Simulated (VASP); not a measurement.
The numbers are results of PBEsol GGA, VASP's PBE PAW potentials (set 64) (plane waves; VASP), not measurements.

VASP ran on this input.

**INCAR**
```
PREC  =  Accurate
LREAL  =  .FALSE.   # projection in real space or not
EDIFF  =  1E-7
GGA  =  PS
ALGO  =  Normal   # blocked Davidson
NELM  =  100   # most electronic steps
ENCUT  =  520   # plane-wave cut-off (eV)
ICHARG  =  11   # fixed density
LASPH  =  .TRUE.
LCHARG  =  .FALSE.
LWAVE  =  .FALSE.
SIGMA  =  0.05
ISMEAR  =  0
LMAXMIX  =  4   # l cut-off of mixed one-centre charges
LORBIT  =  11   # lm-projected
SYSTEM  =  Ba
```

File KPOINTS:
```
k-points along high-symmetry lines
15
Line-mode
Reciprocal
  0.000000   0.000000   0.000000 ! GAMMA
  0.500000  -0.500000   0.500000 ! H

  0.500000  -0.500000   0.500000 ! H
  0.000000  -0.000000   0.500000 ! N

  0.000000  -0.000000   0.500000 ! N
  0.000000   0.000000   0.000000 ! GAMMA

  0.000000   0.000000   0.000000 ! GAMMA
  0.250000   0.250000   0.250000 ! P

  0.250000   0.250000   0.250000 ! P
  0.500000  -0.500000   0.500000 ! H

  0.250000   0.250000   0.250000 ! P
  0.000000  -0.000000   0.500000 ! N
```

POSCAR:
```
Ba
4.2399950
 -0.5773503153   0.5773503153   0.5773503153
  0.5773503153  -0.5773503153   0.5773503153
  0.5773503153   0.5773503153  -0.5773503153
Ba
1
Cart
  0.0000000000   0.0000000000   0.0000000000
```

POTCAR, in this order: Ba_sv (PBE.64 set). Program: vasp_std. Read from the step before: CHGCAR.

The resulting files:

File OUTCAR:
```
 ion  position               nearest neighbor table
   1  0.000  0.000  0.000-
  LATTYP: Found a body centered cubic cell.
 ALAT       =     4.8959249000
 Subroutine PRICEL returns:
 Original cell was already a primitive cell.
 Subroutine GETGRP returns: Found 48 space group operations
The static configuration has the point symmetry O_h .
The dynamic configuration has the point symmetry O_h .
 Subroutine INISYM returns: Found 48 space group operations
   k-points           NKPTS =     90   k-points in BZ     NKDIM =     90   number of bands    NBANDS=      9
   number of dos      NEDOS =    301   number of ions     NIONS =      1
   total plane-waves  NPLWV =  32768
   dimension x,y,z NGX =    32 NGY =   32 NGZ =   32
   dimension x,y,z NGXF=    64 NGYF=   64 NGZF=   64
   ions per type =               1
   PREC   = accura    normal or accurate (medium, high low for compatibility)
   ISTART =      0    job   : 0-new  1-cont  2-samecut
   ICHARG =     11    charge: 1-file 2-atom 10-const
   ISPIN  =      1    spin polarized calculation?
   LNONCOLLINEAR =      F non collinear calculations
   LSORBIT =      F    spin-orbit coupling
   INIWAV =      1    electr: 0-lowe 1-rand  2-diag
   ENCUT  =  520.0 eV  38.22 Ry    6.18 a.u.   7.88  7.88  7.88*2*pi/ulx,y,z
   NELM   =    100;   NELMIN=  2; NELMDL= -5     # of ELM steps
   EDIFF  = 0.1E-06   stopping-criterion for ELM
   LREAL  =      F    real-space projection
   NLSPLINE    = F    spline interpolate recip. space projectors
   LMAXMIX     =    4 max onsite mixed and CHGCAR
   VOSKOWN=      0    Vosko Wilk Nusair interpolation
   EDIFFG = 0.1E-05   stopping-criterion for IOM
   NSW    =      0    number of steps for IOM
   NBLOCK =      1;   KBLOCK =      1    inner block; outer block
   IBRION =     -1    ionic relax: 0-MD 1-quasi-New 2-CG
   NFREE  =      0    steps in history (QN), initial steepest desc. (CG)
   ISIF   =      2    stress and relaxation
   ISYM   =      2    0-nonsym 1-usesym 2-fastsym
   TEIN   =    0.0    initial temperature
   TEBEG  =    0.0;   TEEND  =   0.0 temperature during run
   SMASS  =  -3.00    Nose mass-parameter (am)
   PSTRESS=    0.0 pullay stress
   NELECT =      10.0000    total number of electrons
   EFERMI =   0.00;   METHOD = LEGACY
   ISMEAR =     0;   SIGMA  =   0.05  broadening in eV -4-tet -1-fermi 0-gaus
   IALGO  =     38    algorithm
   LDIAG  =      T    sub-space diagonalisation (order eigenvalues)
   IMIX   =      4    mixing-type and parameters
     AMIX     =   0.40;   BMIX     =  1.00
     AMIX_MAG =   1.60;   BMIX_MAG =  1.00
     AMIN     =   0.10
   GGA     = PS    functional components
   VOSKOWN =     0    Vosko Wilk Nusair interpolation
   LHFCALC =     F    Hartree Fock is set to
   LHFONE  =     F    Hartree Fock one center treatment
   AEXX    =    0.0000 exact exchange contribution
   IVDW    =     0    specifies the selected vdW correction
   LEPSILON=     F    determine dielectric tensor
   LRPA    =     F    only Hartree local field effects (RPA)
  energy-cutoff  :      520.00
  volume of cell :       58.68
      direct lattice vectors                 reciprocal lattice vectors
    -2.447962450  2.447962450  2.447962450     0.000000000  0.204251499  0.204251499
     2.447962450 -2.447962450  2.447962450     0.204251499  0.000000000  0.204251499
     2.447962450  2.447962450 -2.447962450     0.204251499  0.204251499  0.000000000
 k-point     1 :   0.0000 0.0000 0.0000  plane waves:    1553
 k-point     2 :   0.0357-0.0357 0.0357  plane waves:    1553
 k-point     3 :   0.0714-0.0714 0.0714  plane waves:    1545
 k-point     4 :   0.1071-0.1071 0.1071  plane waves:    1557
 k-point     5 :   0.1429-0.1429 0.1429  plane waves:    1577
 k-point     6 :   0.1786-0.1786 0.1786  plane waves:    1581
 k-point     7 :   0.2143-0.2143 0.2143  plane waves:    1581
 k-point     8 :   0.2500-0.2500 0.2500  plane waves:    1589
 k-point     9 :   0.2857-0.2857 0.2857  plane waves:    1581
 k-point    10 :   0.3214-0.3214 0.3214  plane waves:    1577
 k-point    11 :   0.3571-0.3571 0.3571  plane waves:    1577
...
```

**OSZICAR**
```
       N       E                     dE             d eps       ncg     rms          rms(c)
DAV:   1     0.560882727844E+02    0.56088E+02   -0.44107E+03  1620   0.924E+02
DAV:   2    -0.472122870124E+00   -0.56560E+02   -0.55858E+02  1923   0.152E+02
DAV:   3    -0.256966826323E+01   -0.20975E+01   -0.20869E+01  2123   0.337E+01
DAV:   4    -0.260543255303E+01   -0.35764E-01   -0.35752E-01  2462   0.389E+00
DAV:   5    -0.260579184677E+01   -0.35929E-03   -0.35923E-03  2280   0.222E-01
DAV:   6    -0.260579304166E+01   -0.11949E-05   -0.11948E-05  2430   0.132E-02
DAV:   7    -0.260579305151E+01   -0.98560E-08   -0.99723E-08  2235   0.741E-04
   1 F= -.26057931E+01 E0= -.26053119E+01  d E =-.962263E-03
```

File OUTCAR:
```
 val. band max:        1.7964991212   @ k =   0.1607   0.1607   0.3393

 cond. band min:       1.8387585993   @ k =   0.3214   0.0357   0.3214



 k-point     1 :       0.0000    0.0000    0.0000
  band No.  band energies     occupation
      1     -26.9671      2.00000
      2     -11.8520      2.00000
      3     -11.8520      2.00000
      4     -11.8520      2.00000
      5      -1.0281      2.00000
      6       3.6625      0.00000
      7       3.6625      0.00000
      8       3.6625      0.00000
      9       5.1991      0.00000

 k-point     2 :       0.0357   -0.0357    0.0357
  band No.  band energies     occupation
      1     -26.9656      2.00000
      2     -11.8632      2.00000
      3     -11.8568      2.00000
      4     -11.8568      2.00000
      5      -0.9751      2.00000
      6       3.6453      0.00000
      7       3.6453      0.00000
      8       3.6883      0.00000
      9       5.0684      0.00000

 k-point     3 :       0.0714   -0.0714    0.0714
  band No.  band energies     occupation
      1     -26.9613      2.00000
      2     -11.8954      2.00000
      3     -11.8711      2.00000
      4     -11.8711      2.00000
      5      -0.8194      2.00000
      6       3.6025      0.00000
      7       3.6025      0.00000
      8       3.7655      0.00000
      9       4.7322      0.00000

 k-point     4 :       0.1071   -0.1071    0.1071
  band No.  band energies     occupation
      1     -26.9544      2.00000
      2     -11.9439      2.00000
      3     -11.8942      2.00000
      4     -11.8942      2.00000
      5      -0.5709      2.00000
      6       3.5551      0.00000
      7       3.5551      0.00000
      8       3.8932      0.00000
      9       4.2917      0.00000

 k-point     5 :       0.1429   -0.1429    0.1429
  band No.  band energies     occupation
      1     -26.9453      2.00000
      2     -12.0021      2.00000
      3     -11.9251      2.00000
      4     -11.9251      2.00000
...
```

The density is held fixed in this step, so its total energy and stress have no physical meaning. Unless said otherwise, spin-orbit coupling is left out, though it shifts the bands of the heavy elements here.

The crystal is Ba in the bcc structure, a metal: the "val. band max" and "cond. band min" in OUTCAR are only the levels on this path next to the Fermi level of this run, and the space between them is no band gap. That Fermi level and the occupations come from filling the k-points on the path alone, so the crystal's true Fermi level has to be taken from the run on a regular mesh. It was relaxed first, which changed the volume by -7 %.
